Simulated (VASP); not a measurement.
Cu$_{3}$Au (L1_2) is relaxed at rising pressure, each step from the one before. Symmetry mostly holds the structure type, and other phases were not tried. The mesh follows the cell, and a change of mesh leaves a small step in the series.

Input:

```cif
data_AuCu3
_chemical_formula_sum 'Cu3 Au1'
_space_group_name_H-M_alt 'Pm-3m'
_space_group_IT_number 221
_space_group_name_Hall '-P 4 2 3'
_cell_length_a 3.78441
_cell_length_b 3.78441
_cell_length_c 3.78441
_cell_angle_alpha 90.000
_cell_angle_beta 90.000
_cell_angle_gamma 90.000
loop_
_atom_site_label
_atom_site_type_symbol
_atom_site_symmetry_multiplicity
_atom_site_Wyckoff_symbol
_atom_site_fract_x
_atom_site_fract_y
_atom_site_fract_z
_atom_site_occupancy
Cu1 Cu 3 c 0.00000 0.50000 0.50000 1
Au1 Au 1 a 0.00000 0.00000 0.00000 1
```

All values below come from PBE GGA, VASP's PBE PAW potentials (set 64) (plane waves; VASP). Settings: 500 eV cut-off, 8×8×8 Γ-centred mesh, first-order Methfessel-Paxton smearing of 0.10 eV, potentials Cu Au.

Unless said otherwise, spin-orbit coupling is left out, though it shifts the bands of the heavy elements here.

```
P (GPa)  V (Å³/atom)  H − H(0) (eV/atom)  space group  gap on the mesh (eV)  k-mesh
-------  -----------  ------------------  -----------  --------------------  ------
0              13.55               0.000        Pm-3m                  0.00   8×8×8
5              13.12               0.416        Pm-3m                  0.00   8×8×8
10               ___                 ___        Pm-3m                  0.00   8×8×8
20               ___                 ___        Pm-3m                  0.00   8×8×8
30             11.70               2.335        Pm-3m                  0.00   9×9×9
45             11.16               3.405        Pm-3m                  0.00   9×9×9
```

**Question.** Complete the blanks.

**Answer.** 
- 20, V (Å³/atom): 12.17
- 20, H − H(0) (eV/atom): 1.598
- 10, V (Å³/atom): 12.76
- 10, H − H(0) (eV/atom): 0.820

Pressures at which the relaxation failed are left out.

The compound is Cu3Au in the L1_2 structure.
